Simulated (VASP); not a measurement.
# ZrPbO3 (Pm-3m) in VASP: single point with PBEsol

Aim: the single point of ZrPbO3 with PBEsol.

Everything below comes from runs of VASP 6.6.1. Logs are shortened: lines on timing, memory, paths and dates and some standing lists are left out, and cuts for length are marked.

### 1 The cell of the first run

The structure is cubic, space group Pm-3m (No. 221). Conventional cell: a = 4.141 Å, b = 4.141 Å, c = 4.141 Å, α = 90.00°, β = 90.00°, γ = 90.00°. Within 3.9 Å of Pb (site symmetry m-3m) lie 12 O at 2.93 Å and 8 Zr at 3.59 Å. Zr (site symmetry m-3m) has 6 O at 2.07 Å within 2.7 Å. Within 2.7 Å of O (site symmetry 4/mmm) lie 2 Zr at 2.07 Å.

### 2 Single point, PBEsol

Input file INCAR:

```
  PREC = Accurate
  ENCUT = 600
  EDIFF = 1E-6
  ISMEAR = 0
  SIGMA = 0.02
  LREAL = False
  LASPH = True
  NELM = 120
  ALGO = Normal
  ISIF = 2
  LWAVE = False
  LCHARG = False
  GGA = PS
  NBANDS = 30
  GGA_COMPAT = False
```

Input file KPOINTS:

```
regular mesh
0
Gamma
  8 8 8
```

Input file POSCAR:

```
ZrPbO3
1.0
    4.1411442478      0.0000000000      0.0000000000
    0.0000000000      4.1411442478      0.0000000000
    0.0000000000      0.0000000000      4.1411442478
Pb Zr O
1 1 3
Direct
    0.0000000000      0.0000000000      0.0000000000
    0.5000000000      0.5000000000      0.5000000000
    0.5000000000      0.5000000000      0.0000000000
    0.0000000000      0.5000000000      0.5000000000
    0.5000000000      0.0000000000      0.5000000000
```

Potentials or basis: VASP PAW PBE potentials, release 64 (Pb_d, Zr_sv, O).

Launch:

```bash
$ cat potpaw_PBE.64/Pb_d/POTCAR potpaw_PBE.64/Zr_sv/POTCAR potpaw_PBE.64/O/POTCAR > POTCAR
$ mpirun -np 1 vasp_std > vasp.out
```

OUTCAR:

```text
PREC = Accurate
   ENCUT = 600
   EDIFF = 1E-6
   ISMEAR = 0
   LREAL = False
   LASPH = True
   NELM = 120
   ISIF = 2
   GGA = PS

 ion  position               nearest neighbor table
   1  0.000  0.000  0.000-   3 2.93   4 2.93   5 2.93   4 2.93   5 2.93   3 2.93   4 2.93   4 2.93
                             3 2.93   5 2.93   5 2.93   3 2.93   2 3.59   2 3.59   2 3.59   2 3.59
   2  0.500  0.500  0.500-   3 2.07   4 2.07   5 2.07   3 2.07   5 2.07   4 2.07   1 3.59   1 3.59
                             1 3.59   1 3.59   1 3.59   1 3.59   1 3.59   1 3.59
   3  0.500  0.500  0.000-   2 2.07   2 2.07   1 2.93   1 2.93   1 2.93   1 2.93
   4  0.000  0.500  0.500-   2 2.07   2 2.07   1 2.93   1 2.93   1 2.93   1 2.93
   5  0.500  0.000  0.500-   2 2.07   2 2.07   1 2.93   1 2.93   1 2.93   1 2.93

  LATTYP: Found a simple cubic cell.
 ALAT       =     4.1411442478

  Lattice vectors:

 A1 = (   4.1411442478,   0.0000000000,   0.0000000000)
 A2 = (   0.0000000000,   4.1411442478,   0.0000000000)
 A3 = (   0.0000000000,   0.0000000000,   4.1411442478)

Analysis of symmetry for initial positions (statically):
=====================================================================
 Subroutine PRICEL returns:
 Original cell was already a primitive cell.

 Routine SETGRP: Setting up the symmetry group for a
 simple cubic supercell.

 Subroutine GETGRP returns: Found 48 space group operations
 (whereof 48 operations were pure point group operations)
 out of a pool of 48 trial point group operations.

The static configuration has the point symmetry O_h .

Analysis of symmetry for dynamics (positions and initial velocities):
=====================================================================
 Subroutine PRICEL returns:
 Original cell was already a primitive cell.

 Routine SETGRP: Setting up the symmetry group for a
 simple cubic supercell.

 Subroutine GETGRP returns: Found 48 space group operations
 (whereof 48 operations were pure point group operations)
 out of a pool of 48 trial point group operations.

The dynamic configuration has the point symmetry O_h .

 Subroutine INISYM returns: Found 48 space group operations
 (whereof 48 operations are pure point group operations),
 and found     1 'primitive' translations

----------------------------------------------------------------------------------------

                                     Primitive cell

  volume of cell :      71.0168

  direct lattice vectors                    reciprocal lattice vectors
     4.141144248  0.000000000  0.000000000     0.241479152  0.000000000  0.000000000
     0.000000000  4.141144248  0.000000000     0.000000000  0.241479152  0.000000000
     0.000000000  0.000000000  4.141144248     0.000000000  0.000000000  0.241479152

[... 96 lines left out ...]
   ISYM   =      2    0-nonsym 1-usesym 2-fastsym
   POTIM  = 0.5000    time-step for ionic-motion
   TEBEG  =    0.0;   TEEND  =   0.0 temperature during run
   PSTRESS=    0.0 pullay stress
   NELECT =      44.0000    total number of electrons
   NUPDOWN=      -1.0000    fix difference up-down
   EMIN   =  10.00;   EMAX   =-10.00  energy-range for DOS
   EFERMI =   0.00;   METHOD = LEGACY
   ISMEAR =     0;   SIGMA  =   0.02  broadening in eV -4-tet -1-fermi 0-gaus
   EFERMI_NEDOS =   21; number of points for ismear=-14 and -15
   IALGO  =     38    algorithm
   IMIX   =      4    mixing-type and parameters
     AMIX     =   0.40;   BMIX     =  1.00
     AMIX_MAG =   1.60;   BMIX_MAG =  1.00
  volume/ion in A,a.u.               =      14.20        95.85
  Fermi-wavevector in a.u.,A,eV,Ry     =   1.395636  2.637369 26.501410  1.947799
  Thomas-Fermi vector in A             =   2.519068
   LORBIT       =      0    0 simple, 1 ext, 2 COOP (PROOUT), +10 PAW based schemes
   GGA     = PS    functional components
   LHFCALC =     F    Hartree Fock is set to
   AEXX    =    0.0000 exact exchange contribution
   IVDW    =     0    specifies the selected vdW correction
   LEPSILON=     F    determine dielectric tensor
   LRPA    =     F    only Hartree local field effects (RPA)
 non-spin polarized calculation
 Gauss-broadening in eV      SIGMA  =   0.02
  energy-cutoff  :      600.00
  volume of cell :       71.02
 maximum number of plane-waves:      2392
 NGX is ok and might be reduce to    36
   NGX = 17   NGY = 17   NGZ = 17

 number of electron      43.9999992 magnetization

 Free energy of the ion-electron system (eV)
  ---------------------------------------------------
  ext. energy  EPLUGINS =         0.00000000
  ---------------------------------------------------
  free energy    TOTEN  =       -41.10188329 eV

  energy without entropy =      -41.10188329  energy(sigma->0) =      -41.10188329

 E-fermi :   5.4903     XC(G=0): -11.2803

 val. band max:        5.4034037550   @ k =   0.5000   0.5000   0.0000
 cond. band min:       7.7337584366   @ k =   0.5000   0.0000   0.0000
 fundamental gap:      2.3303546816
 Fermi energy:         5.4902707193

 k-point     1 :       0.0000    0.0000    0.0000
  band No.  band energies     occupation
      1     -41.3390      2.00000
      2     -19.5825      2.00000
      3     -19.5825      2.00000
      4     -19.5825      2.00000
      5     -11.3341      2.00000
      6     -10.9182      2.00000
[... 781 lines left out ...]
     29      14.6580      0.00000
     30      17.4059      0.00000

 [... further k-points ...]

------------------------ aborting loop because EDIFF is reached ----------------------------------------

  FORCE on cell =-STRESS in cart. coord.  units (eV):
  Direction    XX          YY          ZZ          XY          YZ          ZX
  --------------------------------------------------------------------------------------
  -------------------------------------------------------------------------------------
  Total        0.0513608      0.0513608      0.0513608      0.0000000      0.0000000      0.0000000
  in kB        1.1587285      1.1587285      1.1587285      0.0000000      0.0000000      0.0000000
  external PRESSURE =       1.1587285 kB  Pullay stress =       0.0000000 kB

 VOLUME and BASIS-vectors are now :
 -----------------------------------------------------------------------------
  energy-cutoff  :      600.00
  volume of cell :       71.02
      direct lattice vectors                 reciprocal lattice vectors
     4.141144248  0.000000000  0.000000000     0.241479152  0.000000000  0.000000000
     0.000000000  4.141144248  0.000000000     0.000000000  0.241479152  0.000000000
     0.000000000  0.000000000  4.141144248     0.000000000  0.000000000  0.241479152

 POSITION                                       TOTAL-FORCE (eV/Angst)
 -----------------------------------------------------------------------------------
      0.00000      0.00000      0.00000         0.000000      0.000000      0.000000
      2.07057      2.07057      2.07057         0.000000      0.000000      0.000000
      2.07057      2.07057      0.00000         0.000000      0.000000      0.000000
      0.00000      2.07057      2.07057         0.000000      0.000000      0.000000
      2.07057      0.00000      2.07057         0.000000      0.000000      0.000000
 -----------------------------------------------------------------------------------
    total drift:                                0.000000      0.000000      0.000000

  FREE ENERGIE OF THE ION-ELECTRON SYSTEM (eV)
  ---------------------------------------------------
  free  energy   TOTEN  =       -41.1018832947 eV

  energy  without entropy=      -41.1018832947  energy(sigma->0) =      -41.10188329
```

OSZICAR:

```text
N       E                     dE             d eps       ncg     rms          rms(c)
DAV:   1     0.560884549592E+03    0.56088E+03   -0.24290E+04  2100   0.184E+03
DAV:   2     0.177260973984E+02   -0.54316E+03   -0.51036E+03  2346   0.507E+02
DAV:   3    -0.442866656748E+02   -0.62013E+02   -0.60616E+02  2786   0.173E+02
DAV:   4    -0.486871337988E+02   -0.44005E+01   -0.43910E+01  3534   0.354E+01
DAV:   5    -0.488052923176E+02   -0.11816E+00   -0.11812E+00  2866   0.495E+00    0.307E+01
DAV:   6    -0.414181857136E+02    0.73871E+01   -0.35457E+01  2838   0.391E+01    0.122E+01
DAV:   7    -0.411899066608E+02    0.22828E+00   -0.27033E+00  2632   0.101E+01    0.976E+00
DAV:   8    -0.411286964244E+02    0.61210E-01   -0.62049E-01  2896   0.766E+00    0.451E+00
DAV:   9    -0.411013312219E+02    0.27365E-01   -0.11956E-01  2908   0.258E+00    0.389E-01
DAV:  10    -0.411028883195E+02   -0.15571E-02   -0.12377E-02  2750   0.134E+00    0.853E-01
DAV:  11    -0.411018562328E+02    0.10321E-02   -0.35547E-03  2654   0.806E-01    0.291E-02
DAV:  12    -0.411018805335E+02   -0.24301E-04   -0.22414E-04  3050   0.917E-02    0.343E-02
DAV:  13    -0.411018835968E+02   -0.30633E-05   -0.12834E-05  2866   0.328E-02    0.292E-03
DAV:  14    -0.411018832947E+02    0.30209E-06   -0.96838E-07  1798   0.641E-03
   1 F= -.41101883E+02 E0= -.41101883E+02  d E =-.580818E-12
```

It took 2 min on 1 thread of Intel Xeon 8481C, shared host; peak memory 0.26 GiB.

What came out:

| Quantity | Value |
| --- | --- |
| Free energy | -41.1019 eV |
| Pressure | 0.1 GPa |
| Band gap on the k mesh | 2.33 eV (least direct gap 2.36 eV) |

Levels at points of the mesh, in eV from the valence-band top:
```
           k point  band 19  band 20  band 21  band 22  band 23  band 24  band 25  band 26
(0.00, 0.00, 0.00)    -1.04    -0.39    -0.39    -0.39     3.69     3.69     3.69     6.48
(0.50, 0.00, 0.00)    -1.29    -0.43    -0.43    -0.03     2.33     3.73     5.10     5.10
(0.50, 0.50, 0.00)    -2.11    -1.60    -0.76     0.00     4.30     4.44     4.44     5.94
(0.50, 0.50, 0.50)    -3.55    -0.03    -0.03    -0.03     5.68     5.68     5.68     7.29
```

Caveat: the PAW data sets were made with another functional, which shifts forces and pressure a little; spin-orbit coupling is left out, which moves the levels of the heavy elements. A k mesh can miss the band edges.
